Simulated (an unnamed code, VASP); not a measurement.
# Cross-check of GeSe2 between VASP and the unnamed code

One calculation is typed for both programs; each brings its own data sets. How far apart do they land? The cell is taken from a series of runs on this material, whose earlier steps may have relaxed, scaled, displaced or heated it; both programs get it as it stands.

Calculated with the unnamed code; plane waves, with VASP 6.6.1 beside it; PBE.

## Step 1: The structure

The cell holds 3 atoms: 1 Ge and 2 Se. Cell: a = 3.534 Å, b = 3.614 Å, c = 30.460 Å, α = 90.0°, β = 90.0°, γ = 119.3°. Vacuum lies along c.

## Step 2: unnamed code: zone-centre phonons, PBE

The unnamed code runs on its PAW soft_1 files.

Second derivatives magnify differences that forces hide, and they need a tight electronic threshold.

File input.yaml:

```yaml
crystal:
  lattice:
    - [3.5341328992, 0.0, 0.0]
    - [-1.7670664496, 3.1524683372, 0.0]
    - [0.0, 0.0, 30.46]
  atoms:
    - { symbol: Ge, position: [0.3335186539, 0.6670373077, 0.3282994091] }
    - { symbol: Se, position: [0.6665740064, 0.3331480128, 0.3833626627] }
    - { symbol: Se, position: [0.6665740064, 0.3331480128, 0.2732361555] }
  periodic: [true, true, false]
kpoints:
  mp_grid: { grid: [15, 15, 1] }
hamiltonian:
  xc: pbe
  pseudopotentials: { kind: paw, paw: { folder: soft_1 } }
scf:
  occupations: { method: methfessel_paxton, width: 0.2 }
output:
  eigenvalues: true
phonons:
  method: dfpt
```

On the command line:

```console
dft run input.yaml --threads 4 --pin off --max-ram 16384MiB --backend cpu --events-out ev --progress --plain --runs-dir out
```

Numbers of over 12 decimals in the logs are rounded to 6 here.

What it wrote:

```text
Warning: crystal.symmetry: narrowed to the stabiliser of the run's FFT grids — unitary ops 4 → 2. A phonons.method: dfpt run fills in the rows of the dynamical matrix that it does not solve by its symmetry operations, which is exact only for operations that map its FFT grids onto themselves: filled in by any other, the frequencies could depend on the order in which like atoms are typed, or, by more than the grids' own error, on where the crystal sits among the grids' points. Excluded: 2 operations. The run can therefore solve more perturbations, solve them on more k-points, or both, and cost more. [rest of the remark cut]
Engine: dft, aarch64-unknown-linux-gnu
Pseudopotentials: kind: paw
Pseudopotential: Ge, paw, valence charge 14, recommended cutoff 420 eV (normal), soft_1/Ge.paw
Pseudopotential: Se, paw, valence charge 16, recommended cutoff 420 eV (normal), soft_1/Se.paw
Functional definition: PBE
  parameter kappa = 0.804
  parameter beta = 0.066725
  exchange = pbe_x(kappa = kappa, mu = beta*pi^2/3)
  correlation = pbe_c(beta = beta)
Crystal: 3 atoms, lattice volume = 339.362 Å³
Basis set: ecut = 420 eV, 6555 PW (Γ), exchange–correlation on 60×60×432 points (8 copies of the dense FFT grid, shifted against one another)
Bands: 28, of which v1, the nominal top of the filled ones, is band 23 counted from 1 (22 counted from 0)
Symmetry: 4 space group operations
k-points: 64 of 225 (irreducible under 2 space group operations, time reversal used)
Non-local potential: Ge, projectors of the file, l = 0: 2, l = 1: 2, l = 2: 3, l = 3: 1
Non-local potential: Se, projectors of the file, l = 0: 2, l = 1: 2, l = 2: 3, l = 3: 1
PAW form: soft (Blöchl's): semilocal exchange-correlation on the pseudo side does not see the compensation charge
PAW one-centre angular grid: Ge, 590 points (default); XC on 64 Gauss nodes
PAW one-centre angular grid: Se, 590 points (default); XC on 64 Gauss nodes
Initial density: superposition of atomic densities (neutral atoms: chi_scale 0, normalization atom)
Initial wavefunctions: pseudopotential atomic-orbital guess
Functional: x = pbe(κ = 0.804, μ = 0.219515), c = pbe(β = 0.066725)
iter 1 solved again at ethr=1.35e-3 eV; its pass at ethr=3.10e-3 eV (dr2=6.21e-1 eV) is discarded
SCF iter   1: F=—  HF=-15232.802795 eV  |F-HF|=—  |Δ(HF+E_count)|=         —  Δρ=1.30e-2  dr2=6.24e-1  ethr=1.35e-3  ⟨swp⟩=1.4  Hψ=12662  notcnv=0
preconditioner: auto → LDOS  [metal: Δε(μ)=0.033 eV  Ē_g=9.619 eV  σ=0.200 eV  W_gap=0.14  n_scr=18 (ndim 8)  ℏωp=8.1 eV  f_vac=0.763  D(μ)=1.52/eV (n_scr^D=8)  β→1.0]
SCF iter   2: F=—  HF=-15232.670669 eV  |F-HF|=—  |Δ(HF+E_count)|=   1.32e-1  S|Δr|=    0.00e0  Δρ=3.74e-3  dr2=5.10e-2  ethr=1.35e-3  ⟨swp⟩=3.2  Hψ=3334  notcnv=0
SCF iter   3: F=—  HF=-15232.660466 eV  |F-HF|=—  |Δ(HF+E_count)|=   1.02e-2  S|Δr|=    0.00e0  Δρ=1.10e-3  dr2=7.07e-3  ethr=1.11e-4  ⟨swp⟩=3.4  Hψ=4633  notcnv=0  defer=14
SCF iter   4: F=—  HF=-15232.656453 eV  |F-HF|=—  |Δ(HF+E_count)|=   4.01e-3  S|Δr|=    0.00e0  Δρ=2.57e-4  dr2=2.60e-4  ethr=1.54e-5  ⟨swp⟩=3.5  Hψ=4090  notcnv=0  defer=14
SCF iter   5: F=—  HF=-15232.656391 eV  |F-HF|=—  |Δ(HF+E_count)|=   6.15e-5  S|Δr|=    0.00e0  Δρ=7.39e-5  dr2=3.11e-5  ethr=5.65e-7  ⟨swp⟩=2.6  Hψ=2737  notcnv=0  defer=14
SCF iter   6: F=—  HF=-15232.656392 eV  |F-HF|=—  |Δ(HF+E_count)|=   1.02e-6  S|Δr|=    0.00e0  Δρ=2.73e-5  dr2=5.16e-6  ethr=6.77e-8  ⟨swp⟩=3.0  Hψ=2982  notcnv=0  defer=14
SCF iter   7: F=—  HF=-15232.656393 eV  |F-HF|=—  |Δ(HF+E_count)|=   6.51e-7  S|Δr|=    0.00e0  Δρ=6.64e-6  dr2=1.64e-7  ethr=1.12e-8  ⟨swp⟩=2.6  Hψ=2467  notcnv=0  defer=14
SCF iter   8: F=—  HF=-15232.656388 eV  |F-HF|=—  |Δ(HF+E_count)|=   5.18e-6  S|Δr|=    0.00e0  Δρ=2.15e-6  dr2=3.93e-8  ethr=3.55e-10  ⟨swp⟩=3.0  Hψ=3896  notcnv=0  defer=14
SCF iter   9: F=—  HF=-15232.656388 eV  |F-HF|=—  |Δ(HF+E_count)|=   2.44e-9  S|Δr|=    0.00e0  Δρ=3.80e-7  dr2=3.88e-10  ethr=8.55e-11  ⟨swp⟩=3.0  Hψ=3639  notcnv=0  defer=14
SCF iter  10: F=—  HF=-15232.656388 eV  |F-HF|=—  |Δ(HF+E_count)|=   2.97e-9  S|Δr|=    0.00e0  Δρ=9.40e-8  dr2=2.94e-11  ethr=1.00e-12  ⟨swp⟩=3.0  Hψ=3762  notcnv=0  defer=14
SCF iter  11: F=-15232.656388 eV  HF=-15232.656388 eV  |F-HF|=4.37e-11  |Δ(HF+E_count)|=  7.26e-10  S|Δr|=    0.00e0  Δρ=1.58e-8  dr2=1.20e-12  ethr=1.00e-12  ⟨swp⟩=13.6  Hψ=11307  notcnv=0
SCF 1 converged in 11 iterations: F = -15232.656388 eV  dr2 = 1.20e-12
  greatest PAW one-centre occupation: 1.000 electrons in one spin orbital (limit 2), on the Se atom at site 1 (counted from 0), in its partial waves of l = 2
DFPT response loops at Γ: preconditioner auto → none (partly filled bands, converged f_vac=0.766); β = 0.50; Broyden in place of MSR1
SCF converged after 11 iterations
Stability not checked: this state was not tested for a lower state beside it, because cold or Methfessel-Paxton smearing, or corrected tetrahedra, fill the levels in a way that the test cannot read (fill_not_monotonic; see scf.lower_state_search)
Free energy (F): -15232.656388 eV
Harris-Foulkes:  -15232.656388 eV  (|F-HF|=4.37e-11)
Internal energy: -15232.663452 eV  (E = F + TS)
E sigma→0 (E₀):  -15232.658154 eV
Entropy (-TS):   0.007065 eV (2.355 meV/atom)
Fermi energy:    -5.664674 eV
--- Per-component energies (eV) ---
  E_band       = -1544.574639
  E_kinetic    = 310.666951
  E_local      = -109030.739141  (includes V_loc(G=0)·N_el)
  E_nonlocal   = -490.573882
  E_hartree    = 54288.738343
  E_xc         = -239.682501
  E_vxc        = -242.915745  (∫ρ·V_xc dr)
  E_paw        = -6273.811569  (= ΣΔE_a)
  E_vpaw       = -668.488834  (= ΣTr[D̂ρ^β])
  E_aug_tail   = -0.000720  (compensation charges beyond the density's cutoff)
  E_ewald      = 46202.739066
  E_smearing   = 0.007065  (= −TS)
  E_closure    = -0.000000  (closes the sum)
  Σ components = -15232.656388   (vs F -15232.656388, Δ=0.00e0)
--- Band table (eV; the first three rows and the last of 64) ---
  k-point 0: bands = [... 19 lower, -6.3074, -6.1246, -5.2710, -5.1779, -5.1025, -1.9716 (-1.9716°), -1.7293 (-1.7293°), -1.6913, ... 1 higher]
  k-point 1: bands = [... 19 lower, -6.9227, -6.2239, -5.6183, -5.1510, -4.7376, -2.1098, -1.5854 (-1.5854°), -1.4437, ... 1 higher]
  k-point 2: bands = [... 19 lower, -7.6549, -6.4776, -6.3396, -5.2828, -4.3613, -2.3298, -1.3324 (-1.3323°), -0.9241, ... 1 higher]
  k-point 63: bands = [... 19 lower, -9.5704, -9.2077, -7.2427, -6.1731, -5.1651, -2.6385, -1.1087, -0.6225, ... 1 higher]
  ° read free of the cell's end (the report's vacuum.weakly_bound_levels)
--- Phonons (Γ-DFPT): 9 representative perturbations + reference, on 64 of 225 k-points (Σ response iterations 33) ---
  ASR residual: 6.529e-5 → 0.000e0 eV/Å²; symmetrization residual: 7.071e-6 eV/Å²
  The last average, over the group as it would stand without the narrowing to the FFT grids, took up to 7.017e-6 eV/Å² of the zone centre's force constants
  ASR residual per site (eV/Å²): 2.23e-5 2.26e-5 6.53e-5
  Γ frequencies (cm⁻¹): -100.10 -96.75 0.00 0.00 0.00 119.29 128.38 172.16 185.38
  non-analytic LO–TO correction: not included (Born effective charges unavailable; polar crystals: no LO–TO splitting at Γ)
```

It took 2.7 min on 4 threads of Arm Neoverse V1, shared host; peak memory 2.3 GiB.

(Part 1 of 2 ends here.)

[Lines on the potential files, build, host, timing and source positions are cut from VASP's logs without a mark.]

[Logs are printed without paths, hosts, clocks, repeated set-up lines and the standing remarks that a program may print on its own settings, such as how far it seeks lower states.]

[Hosts, paths, dates, database ids (printed as entryN), source tags and the programs' standing remarks are cut or masked in the printed files.]

[VASP runs that did not converge can be left out without a line of their own.]
